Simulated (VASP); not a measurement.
A run of VASP 6.6.1 is set up as follows.

Contents of INCAR:

```
SYSTEM = Zr2CrN2
PREC = Normal ; ENCUT = 520
EDIFF = 1E-4 ; ISMEAR = 0
SIGMA = 0.15 ; LREAL = .False.
LASPH = .True. ; NELM = 60
ALGO = Fast ; ISIF = 3
LWAVE = .False. ; LCHARG = .False.
ISPIN = 2 ; MAGMOM = 0 0 3 0 0
LORBIT = 11 ; LMAXMIX = 4
GGA = PE ; IBRION = 2
NSW = 24 ; EDIFFG = -0.08
```

KPOINTS

```
regular mesh
0
Gamma
  4 4 3
  0 0 0
```

POSCAR

```
Zr2CrN2
1.0
    3.6318650400      0.0000000000      0.0000000000
   -1.8159325200      3.1452873900      0.0000000000
    0.0000000000      0.0000000000      6.0718133500
Zr Cr N
2 1 2
Direct
    0.6666666700      0.3333333300      0.7327489300
    0.3333333300      0.6666666700      0.2672510700
    0.0000000000      0.0000000000      0.0000000000
    0.3333333300      0.6666666700      0.6356680400
    0.6666666700      0.3333333300      0.3643319600
```

Potentials or basis: VASP PAW PBE potentials, release 64 (Zr_sv, Cr_pv, N).

Launch:

```console
$ cat potpaw_PBE.64/Zr_sv/POTCAR potpaw_PBE.64/Cr_pv/POTCAR potpaw_PBE.64/N/POTCAR > POTCAR
$ mpirun -np 1 vasp_std > vasp.out
```

Question: Estimate the band gap on the k mesh.

Answer: None (metal or under the smearing width).

Question: What does it give for the space group after relaxing (to 0.05 Å)?

Answer: P-3m1 (No. 164).

Question: What does it give for the site moments?

Answer: Zr -0.04; Cr -0.10; N +0.00 μB.

Final structure:
```cif
data_structure
_symmetry_space_group_name_H-M 'P 1'
_symmetry_Int_Tables_number 1
_cell_length_a 3.5346
_cell_length_b 3.5346
_cell_length_c 7.2935
_cell_angle_alpha 90.000
_cell_angle_beta 90.000
_cell_angle_gamma 120.000
_cell_volume 78.91
loop_
_atom_site_label
_atom_site_type_symbol
_atom_site_fract_x
_atom_site_fract_y
_atom_site_fract_z
_atom_site_occupancy
Zr1 Zr 0.66667 0.33333 0.68685 1
Zr2 Zr 0.33333 0.66667 0.31315 1
Cr1 Cr 0.00000 0.00000 0.00000 1
N1 N 0.33333 0.66667 0.62569 1
N2 N 0.66667 0.33333 0.37431 1
```

Caveat: the k mesh is coarse (spacing up to 0.50 Å⁻¹), so the values aren't converged. With open d or f shells a metallic result of PBE can be an artefact of self-interaction; +U or a hybrid may open a gap.

Timing: the PBE cell relaxation behind this (5 atoms in its input) took 4.2 min of wall time on one MPI rank of Intel Xeon 6975P-C (Granite Rapids). The host was shared with other jobs, which can slow a run.
